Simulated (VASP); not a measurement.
All values below come from LDA (Ceperley-Alder, Perdew-Zunger), VASP's LDA PAW potentials (set 64) (plane waves; VASP).

VASP input:

### POSCAR
```
PbI2
1
    2.2308741373    -3.8639874996     0.0000000000
    2.2308741373     3.8639874996     0.0000000000
    0.0000000000     0.0000000000     6.8161076382
Pb I
1 2
Direct
  0.0000000000   0.0000000000   0.0000000000
  0.3333330000   0.6666670000   0.2744545269
  0.6666670000   0.3333330000   0.7255454731
```

KPOINTS:
```
Automatic mesh
0
Gamma
6 6 4
0 0 0
```

INCAR:
```
! general
SYSTEM   =  PbI2
PREC     =  Accurate
ENCUT    =  500
LREAL    =  .False.
LASPH    =  .True.   ! aspherical one-centre terms

! electronic loop
EDIFF    =  1E-6   ! SCF stop (eV)
NELM     =  100   ! most electronic steps
ALGO     =  Normal
LMAXMIX  =  4   ! l cut-off of mixed one-centre charges

! smearing
ISMEAR   =  0   ! Gaussian
SIGMA    =  0.05

! ions
IBRION   =  2   ! conjugate gradients
NSW      =  40
ISIF     =  3
EDIFFG   =  -0.02
PSTRESS  =  50   ! kbar

! output
LWAVE    =  .False.
LCHARG   =  .False.
```

POTCAR, in this order: Pb_d I (LDA.64 set). Program: vasp_std.

The run wrote:

File OSZICAR:
```
...
       N       E                     dE             d eps       ncg     rms          rms(c)
DAV:   1    -0.173801049752E+02   -0.73310E+01   -0.20085E+02  1098   0.173E+02    0.179E+01
DAV:   2    -0.106068026982E+02    0.67733E+01   -0.15876E+01  1108   0.875E+01    0.521E+00
DAV:   3    -0.960381607415E+01    0.10030E+01   -0.40277E+00  1106   0.282E+01    0.263E+00
DAV:   4    -0.958702653303E+01    0.16790E-01   -0.16525E-01  1042   0.304E+00    0.140E+00
DAV:   5    -0.958605430939E+01    0.97222E-03   -0.20426E-02  1292   0.196E+00    0.573E-01
DAV:   6    -0.958625544012E+01   -0.20113E-03   -0.14497E-03  1272   0.303E-01    0.106E-01
DAV:   7    -0.958623721547E+01    0.18225E-04   -0.13835E-04  1112   0.156E-01    0.231E-02
DAV:   8    -0.958623375071E+01    0.34648E-05   -0.31340E-05   896   0.347E-02    0.715E-03
DAV:   9    -0.958623363230E+01    0.11841E-06   -0.16791E-06   644   0.995E-03
   2 F= -.65276666E+01 E0= -.65276666E+01  d E =-.145826E+00
       N       E                     dE             d eps       ncg     rms          rms(c)
DAV:   1    -0.107692059816E+02   -0.11830E+01   -0.29114E+01  1098   0.890E+01    0.530E+00
DAV:   2    -0.100254082506E+02    0.74380E+00   -0.16010E+00  1106   0.196E+01    0.200E+00
DAV:   3    -0.987081554695E+01    0.15459E+00   -0.55400E-01  1104   0.106E+01    0.705E-01
DAV:   4    -0.986935254990E+01    0.14630E-02   -0.12878E-02   932   0.973E-01    0.636E-01
DAV:   5    -0.986817310967E+01    0.11794E-02   -0.35095E-03  1168   0.628E-01    0.244E-01
DAV:   6    -0.986811028588E+01    0.62824E-04   -0.45378E-04   988   0.239E-01    0.332E-02
DAV:   7    -0.986810824523E+01    0.20407E-05   -0.27289E-05   934   0.377E-02    0.685E-03
DAV:   8    -0.986810845172E+01   -0.20650E-06   -0.13968E-06   644   0.827E-03
   3 F= -.66044774E+01 E0= -.66044774E+01  d E =-.222636E+00
       N       E                     dE             d eps       ncg     rms          rms(c)
DAV:   1    -0.989388826792E+01   -0.25780E-01   -0.24848E+00   914   0.168E+01    0.948E-01
DAV:   2    -0.987460104482E+01    0.19287E-01   -0.12906E-01  1010   0.429E+00    0.357E-01
DAV:   3    -0.986950876752E+01    0.50923E-02   -0.19947E-02  1080   0.203E+00    0.168E-01
DAV:   4    -0.986947509520E+01    0.33672E-04   -0.66841E-04  1010   0.203E-01    0.124E-01
DAV:   5    -0.986945068126E+01    0.24414E-04   -0.15459E-04  1072   0.115E-01    0.454E-02
DAV:   6    -0.986945158107E+01   -0.89981E-06   -0.16646E-05  1224   0.323E-02    0.135E-02
DAV:   7    -0.986945122692E+01    0.35415E-06   -0.24689E-06   750   0.127E-02
   4 F= -.66443720E+01 E0= -.66443720E+01  d E =-.398946E-01
       N       E                     dE             d eps       ncg     rms          rms(c)
DAV:   1    -0.100440353272E+02   -0.17458E+00   -0.22497E+01   906   0.494E+01    0.311E+00
DAV:   2    -0.986592554781E+01    0.17811E+00   -0.12735E+00   992   0.133E+01    0.104E+00
DAV:   3    -0.982194645039E+01    0.43979E-01   -0.16745E-01  1088   0.592E+00    0.603E-01
DAV:   4    -0.982135104579E+01    0.59540E-03   -0.73794E-03   956   0.695E-01    0.409E-01
DAV:   5    -0.982115904222E+01    0.19200E-03   -0.13943E-03  1060   0.375E-01    0.158E-01
DAV:   6    -0.982116920177E+01   -0.10160E-04   -0.21247E-04  1260   0.129E-01    0.407E-02
DAV:   7    -0.982116533247E+01    0.38693E-05   -0.27788E-05   880   0.425E-02    0.953E-03
DAV:   8    -0.982116516593E+01    0.16654E-06   -0.33341E-06   802   0.181E-02
   5 F= -.67099775E+01 E0= -.67099775E+01  d E =-.105500E+00
       N       E                     dE             d eps       ncg     rms          rms(c)
DAV:   1    -0.980908587325E+01    0.12079E-01   -0.97943E-01   906   0.106E+01    0.611E-01
DAV:   2    -0.980131185997E+01    0.77740E-02   -0.50762E-02  1006   0.269E+00    0.231E-01
DAV:   3    -0.979924439118E+01    0.20675E-02   -0.79728E-03  1086   0.129E+00    0.118E-01
DAV:   4    -0.979923169166E+01    0.12700E-04   -0.26599E-04   958   0.129E-01    0.926E-02
DAV:   5    -0.979922207550E+01    0.96162E-05   -0.66443E-05  1084   0.746E-02    0.293E-02
DAV:   6    -0.979922241032E+01   -0.33482E-06   -0.60654E-06  1070   0.195E-02
   6 F= -.67114364E+01 E0= -.67114364E+01  d E =-.106959E+00
       N       E                     dE             d eps       ncg     rms          rms(c)
DAV:   1    -0.980464029181E+01   -0.54182E-02   -0.42708E-02   908   0.225E+00    0.126E-01
DAV:   2    -0.980430018702E+01    0.34010E-03   -0.21735E-03   994   0.560E-01    0.491E-02
DAV:   3    -0.980420775155E+01    0.92435E-04   -0.35603E-04  1090   0.272E-01    0.244E-02
DAV:   4    -0.980420709948E+01    0.65206E-06   -0.11349E-05   974   0.271E-02    0.200E-02
DAV:   5    -0.980420664955E+01    0.44994E-06   -0.28589E-06   874   0.152E-02
   7 F= -.67115325E+01 E0= -.67115325E+01  d E =-.107055E+00
       N       E                     dE             d eps       ncg     rms          rms(c)
DAV:   1    -0.993224410736E+01   -0.12804E+00   -0.24067E+00  1092   0.231E+01    0.156E+00
DAV:   2    -0.987185081548E+01    0.60393E-01   -0.13068E-01  1104   0.553E+00    0.582E-01
DAV:   3    -0.985939388385E+01    0.12457E-01   -0.40693E-02  1116   0.282E+00    0.192E-01
DAV:   4    -0.985912009920E+01    0.27378E-03   -0.12215E-03  1066   0.316E-01    0.172E-01
DAV:   5    -0.985899783133E+01    0.12227E-03   -0.29823E-04  1098   0.205E-01    0.490E-02
DAV:   6    -0.985899923333E+01   -0.14020E-05   -0.35192E-05  1042   0.558E-02    0.188E-02
DAV:   7    -0.985899882324E+01    0.41009E-06   -0.13995E-06   540   0.145E-02
   8 F= -.67099241E+01 E0= -.67099241E+01  d E =0.160843E-02
       N       E                     dE             d eps       ncg     rms          rms(c)
DAV:   1    -0.985456277400E+01    0.44365E-02   -0.86618E-01  1092   0.134E+01    0.966E-01
DAV:   2    -0.983210502009E+01    0.22458E-01   -0.49648E-02  1104   0.348E+00    0.350E-01
DAV:   3    -0.982766249865E+01    0.44425E-02   -0.14464E-02  1108   0.169E+00    0.120E-01
DAV:   4    -0.982755649186E+01    0.10601E-03   -0.46615E-04  1090   0.196E-01    0.103E-01
DAV:   5    -0.982751453985E+01    0.41952E-04   -0.11331E-04  1100   0.133E-01    0.270E-02
DAV:   6    -0.982751539517E+01   -0.85532E-06   -0.13608E-05  1032   0.336E-02    0.109E-02
DAV:   7    -0.982751526199E+01    0.13319E-06   -0.42604E-07   448   0.895E-03
   9 F= -.67126880E+01 E0= -.67126880E+01  d E =-.115550E-02
       N       E                     dE             d eps       ncg     rms          rms(c)
DAV:   1    -0.982689861160E+01    0.61678E-03   -0.10886E-01   872   0.259E+00    0.222E-01
DAV:   2    -0.982567672435E+01    0.12219E-02   -0.36781E-03  1132   0.578E-01    0.133E-01
DAV:   3    -0.982512546126E+01    0.55126E-03   -0.82639E-04  1154   0.362E-01    0.494E-02
DAV:   4    -0.982506861583E+01    0.56845E-04   -0.14999E-04  1220   0.140E-01    0.217E-02
DAV:   5    -0.982506667914E+01    0.19367E-05   -0.14680E-05  1224   0.426E-02    0.634E-03
DAV:   6    -0.982506640991E+01    0.26923E-06   -0.21672E-06   498   0.174E-02
  10 F= -.67132128E+01 E0= -.67132128E+01  d E =-.524793E-03
       N       E                     dE             d eps       ncg     rms          rms(c)
DAV:   1    -0.982663275828E+01   -0.15661E-02   -0.41788E-01   872   0.507E+00    0.436E-01
DAV:   2    -0.982187995603E+01    0.47528E-02   -0.14211E-02  1044   0.108E+00    0.261E-01
DAV:   3    -0.981978583306E+01    0.20941E-02   -0.33471E-03  1144   0.691E-01    0.979E-02
DAV:   4    -0.981955642700E+01    0.22941E-03   -0.51420E-04  1234   0.269E-01    0.430E-02
DAV:   5    -0.981954723897E+01    0.91880E-05   -0.58549E-05  1210   0.866E-02    0.129E-02
DAV:   6    -0.981954623869E+01    0.10003E-05   -0.10078E-05   910   0.361E-02    0.444E-03
DAV:   7    -0.981954625923E+01   -0.20539E-07   -0.47603E-07   440   0.808E-03
  11 F= -.67136493E+01 E0= -.67136493E+01  d E =-.961359E-03
```

### OUTCAR
```
------------------------ aborting loop because EDIFF is reached ----------------------------------------
  FORCE on cell =-STRESS in cart. coord.  units (eV):
  Direction    XX          YY          ZZ          XY          YZ          ZX
  --------------------------------------------------------------------------------------
  Total        3.0887335      3.0887340      3.0910954      0.0000000     -0.0000000      0.0000000
  in kB       49.7236958     49.7237043     49.7617185      0.0000000     -0.0000000      0.0000000
  external PRESSURE =      -0.2636271 kB  Pullay stress =      50.0000000 kB
  volume of cell :       99.52
      direct lattice vectors                 reciprocal lattice vectors
     2.092335868 -3.624032340 -0.000000000     0.238967370 -0.137967864 -0.000000000
     2.092335868  3.624032340  0.000000000     0.238967370  0.137967864  0.000000000
     0.000000000 -0.000000000  6.562573123     0.000000000 -0.000000000  0.152379254
  FREE ENERGIE OF THE ION-ELECTRON SYSTEM (eV)
  ---------------------------------------------------
  free  energy   TOTEN  =        -9.8195462592 eV

  energy  without entropy=       -9.8195462592  energy(sigma->0) =       -9.81954626
  enthalpy is  TOTEN    =        -6.7136493413 eV   P V=        3.1058969180

 reached required accuracy - stopping structural energy minimisation
```
(Selected blocks of OUTCAR.)

**CONTCAR**
```
PbI2
   1.00000000000000
     2.0923358680906530   -3.6240323403373420   -0.0000000000000000
     2.0923358680906530    3.6240323403373420    0.0000000000000000
     0.0000000000000000   -0.0000000000000001    6.5625731226130943
  Pb              I
     1     2
Direct
     0.0000000000000000    0.0000000000000000    0.0000000000000000
     0.3333330000000032    0.6666669999999968    0.2961786726943559
     0.6666669999999968    0.3333330000000032    0.7038213273056441
```

OUTCAR:
```
 val. band max:        5.8572168548   @ k =   0.0000   0.0000   0.5000

 cond. band min:       7.3262026793   @ k =   0.5000   0.0000   0.5000


 Fermi energy:         6.0786738350

 k-point     1 :       0.0000    0.0000    0.0000
  band No.  band energies     occupation
      1     -11.1394      2.00000
      2     -11.1394      2.00000
      3     -11.0991      2.00000
      4     -11.0863      2.00000
      5     -11.0863      2.00000
      6      -8.2981      2.00000
      7      -6.9665      2.00000
      8      -2.7509      2.00000
      9       3.7297      2.00000
     10       3.9108      2.00000
     11       3.9108      2.00000
     12       4.0139      2.00000
     13       4.1085      2.00000
     14       4.1086      2.00000
     15       7.9270      0.00000
     16       8.7364      0.00000
     17       8.7364      0.00000
     18      11.7937      0.00000

 k-point     2 :       0.1667    0.0000    0.0000
  band No.  band energies     occupation
      1     -11.1594      2.00000
      2     -11.1296      2.00000
      3     -11.0968      2.00000
      4     -11.0892      2.00000
      5     -11.0845      2.00000
      6      -8.1047      2.00000
      7      -6.8627      2.00000
      8      -2.6703      2.00000
      9       2.1271      2.00000
     10       2.7714      2.00000
     11       3.3047      2.00000
     12       4.3709      2.00000
     13       4.4389      2.00000
     14       5.0562      2.00000
     15       7.9544      0.00000
     16       8.4289      0.00000
     17       8.7169      0.00000
     18      10.8657      0.00000

 k-point     3 :       0.3333   -0.0000    0.0000
  band No.  band energies     occupation
      1     -11.2049      2.00000
      2     -11.1184      2.00000
      3     -11.1091      2.00000
      4     -11.0723      2.00000
      5     -11.0712      2.00000
      6      -7.6054      2.00000
      7      -6.7097      2.00000
      8      -2.6467      2.00000
      9       1.1668      2.00000
...
```

Energy and stress use the plane-wave basis of the starting cell. Unless said otherwise, spin-orbit coupling is left out, though it shifts the bands of the heavy elements here.

The compound is PbI2 in the 1T layered structure. This run relaxes it under an external pressure of 5 GPa. Symmetry was kept, so distortions that lower it aren't found.
